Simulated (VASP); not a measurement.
OSZICAR of a VASP run on CaB6 (cab6):

**OSZICAR**
```
...
RMM:  11    -0.141838813216E+01    0.18335E-05    0.10820E-05  3354   0.124E-02    0.301E-04
RMM:  12    -0.141840141792E+01   -0.13286E-04    0.51878E-07  3452   0.847E-03    0.306E-04
RMM:  13    -0.141840153952E+01   -0.12159E-06   -0.52611E-06  3387   0.678E-03    0.594E-05
RMM:  14    -0.141840050997E+01    0.10296E-05   -0.74945E-06  3454   0.583E-03    0.908E-05
RMM:  15    -0.141840139374E+01   -0.88377E-06   -0.98485E-06  3215   0.536E-03    0.546E-05
RMM:  16    -0.141840242960E+01   -0.10359E-05   -0.77197E-06  3130   0.512E-03    0.201E-05
RMM:  17    -0.141840243923E+01   -0.96293E-08   -0.10417E-05  2910   0.500E-03    0.267E-05
RMM:  18    -0.141840295686E+01   -0.51764E-06   -0.89954E-06  2989   0.494E-03    0.184E-06
 Linear response to external field, progress :
  Direction:   3
       N       E                     dE             d eps       ncg     rms          rms(c)
RMM:   1    -0.144575114651E+01   -0.14458E+01   -0.67978E+00  2824   0.654E+00
RMM:   2    -0.151508295174E+01   -0.69332E-01   -0.11710E-01  2834   0.137E+00    0.169E+00
RMM:   3    -0.138427512961E+01    0.13081E+00   -0.41180E-01  2697   0.275E+00    0.758E-01
RMM:   4    -0.139606218085E+01   -0.11787E-01   -0.11585E-01  2891   0.146E+00    0.337E-01
RMM:   5    -0.141413053368E+01   -0.18068E-01   -0.25327E-02  2908   0.786E-01    0.106E-01
RMM:   6    -0.141868492125E+01   -0.45544E-02   -0.11600E-02  2905   0.435E-01    0.770E-02
RMM:   7    -0.141806628581E+01    0.61864E-03   -0.36223E-03  2855   0.232E-01    0.646E-03
RMM:   8    -0.141825270455E+01   -0.18642E-03   -0.10938E-03  3258   0.870E-02    0.652E-03
RMM:   9    -0.141835672963E+01   -0.10403E-03   -0.33929E-04  3355   0.379E-02    0.358E-03
RMM:  10    -0.141839555298E+01   -0.38823E-04   -0.33395E-05  3272   0.207E-02    0.184E-03
RMM:  11    -0.141838951580E+01    0.60372E-05   -0.45181E-05  3340   0.126E-02    0.312E-04
RMM:  12    -0.141840227506E+01   -0.12759E-04   -0.12108E-05  3467   0.850E-03    0.308E-04
RMM:  13    -0.141840423915E+01   -0.19641E-05   -0.19078E-05  3385   0.678E-03    0.604E-05
RMM:  14    -0.141840284225E+01    0.13969E-05   -0.13757E-05  3443   0.581E-03    0.108E-04
RMM:  15    -0.141840397046E+01   -0.11282E-05   -0.25101E-05  3194   0.533E-03    0.648E-05
RMM:  16    -0.141840504451E+01   -0.10741E-05   -0.16830E-05  3108   0.510E-03    0.209E-05
RMM:  17    -0.141840499451E+01    0.49997E-07   -0.20956E-05  2876   0.497E-03    0.293E-05
RMM:  18    -0.141840556985E+01   -0.57534E-06   -0.12664E-05  3010   0.492E-03    0.208E-06
 Linear response DOF=           3
 Linear response progress:
  Degree of freedom:   1/  3
       N       E                     dE             d eps       ncg     rms          rms(c)
RMM:   1    -0.446910122109E+00   -0.44691E+00    0.73841E-01  1698   0.106E+01
RMM:   2    -0.412621512135E+00    0.34289E-01   -0.94843E-02  2322   0.216E+00    0.239E-01
RMM:   3    -0.413215532630E+00   -0.59402E-03   -0.21101E-02  2794   0.678E-01    0.168E-01
RMM:   4    -0.413367713101E+00   -0.15218E-03   -0.35817E-03  3210   0.274E-01    0.724E-02
RMM:   5    -0.413273472447E+00    0.94241E-04   -0.53485E-04  3148   0.109E-01    0.151E-02
RMM:   6    -0.413273027525E+00    0.44492E-06   -0.17368E-04  3404   0.447E-02    0.580E-03
RMM:   7    -0.413236662226E+00    0.36365E-04   -0.44443E-05  3347   0.244E-02    0.554E-03
RMM:   8    -0.413254407884E+00   -0.17746E-04   -0.25961E-05  3383   0.164E-02    0.276E-03
RMM:   9    -0.413252834891E+00    0.15730E-05   -0.22105E-05  3547   0.110E-02    0.204E-03
RMM:  10    -0.413250209157E+00    0.26257E-05   -0.15737E-05  3367   0.898E-03    0.694E-04
RMM:  11    -0.413249430942E+00    0.77821E-06   -0.12521E-05  3566   0.737E-03    0.236E-04
RMM:  12    -0.413249509058E+00   -0.78115E-07   -0.11853E-05  3590   0.630E-03    0.356E-05
RMM:  13    -0.413250454361E+00   -0.94530E-06   -0.91604E-06  3674   0.546E-03    0.839E-05
RMM:  14    -0.413251284677E+00   -0.83032E-06   -0.77959E-06  3595   0.485E-03    0.109E-04
RMM:  15    -0.413251522153E+00   -0.23748E-06   -0.60759E-06  3554   0.437E-03    0.484E-05
RMM:  16    -0.413252686908E+00   -0.11648E-05   -0.57935E-06  3416   0.399E-03    0.746E-05
RMM:  17    -0.413251895982E+00    0.79093E-06   -0.39382E-06  3549   0.363E-03    0.556E-05
RMM:  18    -0.413252363130E+00   -0.46715E-06   -0.45064E-06  3665   0.334E-03    0.393E-05
RMM:  19    -0.413252325798E+00    0.37333E-07   -0.23842E-06  3825   0.310E-03    0.493E-05
RMM:  20    -0.413252613454E+00   -0.28766E-06   -0.31581E-06  3693   0.290E-03    0.525E-05
RMM:  21    -0.413252420388E+00    0.19307E-06   -0.16702E-06  3664   0.274E-03    0.728E-05
RMM:  22    -0.413252565680E+00   -0.14529E-06   -0.22589E-06  3797   0.259E-03    0.811E-05
RMM:  23    -0.413252613105E+00   -0.47425E-07   -0.12630E-06  3679   0.248E-03    0.811E-05
RMM:  24    -0.413252905023E+00   -0.29192E-06   -0.17594E-06  3655   0.238E-03    0.715E-05
 Linear response progress:
  Degree of freedom:   2/  3
       N       E                     dE             d eps       ncg     rms          rms(c)
RMM:   1    -0.580736118350E-01   -0.58074E-01    0.41878E-02  3368   0.135E+00
RMM:   2    -0.530904222815E-01    0.49832E-02   -0.68893E-03  2659   0.379E-01    0.211E-01
RMM:   3    -0.521730382364E-01    0.91738E-03   -0.36818E-03  2533   0.271E-01    0.986E-02
RMM:   4    -0.525478662816E-01   -0.37483E-03   -0.11246E-03  2671   0.152E-01    0.325E-02
RMM:   5    -0.526688735255E-01   -0.12101E-03   -0.17359E-04  2669   0.697E-02    0.104E-02
RMM:   6    -0.527286407871E-01   -0.59767E-04   -0.61126E-05  3006   0.323E-02    0.262E-03
RMM:   7    -0.527345702478E-01   -0.59295E-05   -0.23812E-05  3357   0.136E-02    0.124E-03
RMM:   8    -0.527328727865E-01    0.16975E-05   -0.18803E-05  3289   0.656E-03    0.424E-04
RMM:   9    -0.527312757349E-01    0.15971E-05    0.19858E-06  3645   0.322E-03    0.179E-04
RMM:  10    -0.527321469048E-01   -0.87117E-06   -0.57149E-06  3586   0.182E-03    0.919E-05
RMM:  11    -0.527322702042E-01   -0.12330E-06   -0.21915E-06  3714   0.121E-03    0.183E-05
RMM:  12    -0.527322250673E-01    0.45137E-07   -0.16109E-06  3737   0.911E-04    0.118E-05
RMM:  13    -0.527322247936E-01    0.27370E-09    0.18214E-07  3687   0.781E-04    0.570E-06
RMM:  14    -0.527322699523E-01   -0.45159E-07   -0.22626E-07  3686   0.726E-04    0.470E-06
RMM:  15    -0.527322356442E-01    0.34308E-07    0.58037E-07  3674   0.700E-04    0.240E-06
RMM:  16    -0.527322541852E-01   -0.18541E-07    0.56102E-07  3663   0.688E-04    0.118E-06
RMM:  17    -0.527322502615E-01    0.39238E-08    0.31715E-07  3644   0.682E-04    0.974E-07
RMM:  18    -0.527322582538E-01   -0.79924E-08    0.49850E-07  3447   0.680E-04    0.752E-07
RMM:  19    -0.527322540279E-01    0.42260E-08    0.37987E-07  3381   0.678E-04    0.498E-07
RMM:  20    -0.527322636550E-01   -0.96271E-08    0.53444E-07  3296   0.678E-04    0.291E-07
RMM:  21    -0.527322550820E-01    0.85730E-08    0.12521E-06  3156   0.677E-04    0.294E-07
RMM:  22    -0.527322624229E-01   -0.73409E-08    0.43770E-07  3140   0.677E-04    0.226E-07
RMM:  23    -0.527322528911E-01    0.95318E-08    0.41019E-07  3139   0.677E-04    0.204E-07
RMM:  24    -0.527322595667E-01   -0.66756E-08    0.47671E-07  3104   0.677E-04    0.207E-07
RMM:  25    -0.527322538895E-01    0.56772E-08    0.60632E-07  3095   0.677E-04    0.200E-07
 Linear response progress:
  Degree of freedom:   3/  3
       N       E                     dE             d eps       ncg     rms          rms(c)
RMM:   1    -0.508655927168E-01   -0.50866E-01    0.12922E-02  8728   0.122E+00
RMM:   2    -0.463698223784E-01    0.44958E-02   -0.52554E-03  6701   0.344E-01    0.157E-01
RMM:   3    -0.459699046854E-01    0.39992E-03   -0.18203E-03  6411   0.191E-01    0.764E-02
RMM:   4    -0.462966871753E-01   -0.32678E-03   -0.83344E-04  6699   0.122E-01    0.192E-02
RMM:   5    -0.463260100285E-01   -0.29323E-04   -0.10143E-04  7047   0.475E-02    0.623E-03
RMM:   6    -0.463780104207E-01   -0.52000E-04   -0.36587E-05  7389   0.239E-02    0.379E-03
RMM:   7    -0.463434522729E-01    0.34558E-04   -0.10203E-05  7772   0.123E-02    0.378E-04
RMM:   8    -0.463460082261E-01   -0.25560E-05   -0.62027E-06  8712   0.503E-03    0.156E-04
RMM:   9    -0.463462946642E-01   -0.28644E-06   -0.29469E-07  9163   0.233E-03    0.863E-05
RMM:  10    -0.463468281466E-01   -0.53348E-06   -0.12376E-06  9042   0.136E-03    0.680E-05
RMM:  11    -0.463464998841E-01    0.32826E-06   -0.10509E-06  9070   0.945E-04    0.271E-05
RMM:  12    -0.463465509403E-01   -0.51056E-07   -0.12851E-06  9040   0.746E-04    0.159E-05
RMM:  13    -0.463466133063E-01   -0.62366E-07   -0.49480E-07  9187   0.640E-04    0.382E-06
RMM:  14    -0.463465921339E-01    0.21172E-07   -0.81022E-07  9293   0.592E-04    0.454E-06
RMM:  15    -0.463465843830E-01    0.77509E-08   -0.60591E-07  9056   0.571E-04    0.174E-06
RMM:  16    -0.463465895093E-01   -0.51263E-08   -0.42690E-07  8954   0.560E-04    0.168E-06
RMM:  17    -0.463465833570E-01    0.61523E-08   -0.50075E-07  8955   0.555E-04    0.104E-06
RMM:  18    -0.463465872382E-01   -0.38812E-08   -0.50890E-07  8635   0.552E-04    0.157E-06
RMM:  19    -0.463465845181E-01    0.27201E-08   -0.42622E-07  8526   0.550E-04    0.126E-06
RMM:  20    -0.463465937499E-01   -0.92318E-08   -0.52565E-07  8339   0.549E-04    0.135E-06
RMM:  21    -0.463465847153E-01    0.90346E-08   -0.48431E-07  8304   0.549E-04    0.136E-06
 Linear response finished
```

Q: Which electronic solver shows in the log?

A: The lines are labelled RMM, for the linear-response solver. They don't mean that ALGO was Fast or VeryFast: the INCAR had ALGO = Normal, which uses blocked Davidson for the ground state.

Q: Did the linear-response part finish, and is its last E the crystal's total energy?

A: It finished, with no cycle reaching the NELM limit in the part shown. The E column here is the energy of the response to a field or a displacement, not the total energy. The settings were EDIFF = 1E-8, NELM = 100 (LDA (Ceperley-Alder, Perdew-Zunger), plane waves, VASP's LDA PAW potentials (set 64)).

The compound is CaB6 in the cab6 structure. It was relaxed first.
